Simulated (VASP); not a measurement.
Here is the system:

```
SnS2
1.0
    1.84990    -3.20411     0.00000
    1.84990     3.20411     0.00000
    0.00000     0.00000     6.80414
Sn S
1 2
Direct
  0.00000   0.00000   0.02939
  0.33333   0.66667   0.21737
  0.66667   0.33333   0.78263
```

Computed with PBE GGA, VASP's PBE PAW potentials (set 64) (plane waves; VASP). Numerical set-up: 480 eV cut-off, 8×8×4 Γ-centred mesh, Gaussian smearing of 0.050 eV, potentials Sn_d S.

Without a dispersion term in the relaxation, distances and binding between the weakly bound layers, chains or molecules are unreliable, and so is what depends on them.

### Question
Give the force on each atom (eV/Å).

### Answer

```
atom     Fx     Fy      Fz
----  -----  -----  ------
Sn1   0.000  0.000  -3.345
S2    0.000  0.000   1.818
S3    0.000  0.000   1.527
```

### Question
Give the stress tensor in GPa (positive for a compressed cell).

### Answer

```
 1.78   0.00   0.00
 0.00   1.78   0.00
 0.00   0.00  -0.60
```
The pressure is its mean diagonal, 0.99 GPa.

The compound is SnS2 in the 1T layered structure. This cell was strained or had an atom moved on purpose.
